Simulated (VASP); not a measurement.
BaS (rock salt): the cohesive energy from VASP (plane waves, PAW) at several levels of theory. Atoms are spin-polarised in a large box without symmetry, with the spin fixed by Hund's rule, and may not be in the lowest state of each functional; no zero-point energy is added.

```json
[
 {"level": "LDA", "cohesive energy (eV/atom)": "5.23", "error against measurement": "+9.6 %"},
 {"level": "PBE", "cohesive energy (eV/atom)": "4.54", "error against measurement": "-4.8 %"},
 {"level": "PBEsol", "cohesive energy (eV/atom)": "4.83", "error against measurement": "+1.3 %"},
 {"level": "r2SCAN", "cohesive energy (eV/atom)": "4.84", "error against measurement": "+1.4 %"}
]
```

Measured: 4.77 eV/atom at 0 K (as given by CRC Handbook of Chemistry and Physics, Standard Thermodynamic Properties of Chemical Substances; atomisation enthalpy at 298 K (4.753) less the gas atoms' H298-H0 (0.067; 5/2 kT for Ba), plus the solid's thermal (0.056) and zero-point (0.023) energy from a Debye model with theta = 240 K fitted to S(298) = 78.2 J/(mol K); atoms in their measured spin-orbit ground levels; the uncertainty is an estimate of this correction alone).

The cell of the LDA run:

```
BaS
1.0
    0.00000     3.15180     3.15180
    3.15180     0.00000     3.15180
    3.15180     3.15180     0.00000
Ba S
1 1
Direct
  0.00000   0.00000   0.00000
  0.50000   0.50000   0.50000
```

Only levels that ran to the end are used. Left out are those held back, those with too coarse a band path, GW runs whose mesh misses a band edge, hybrids' fits of cells that aren't cubic and levels without matching references; a question may draw on a part of the rest.
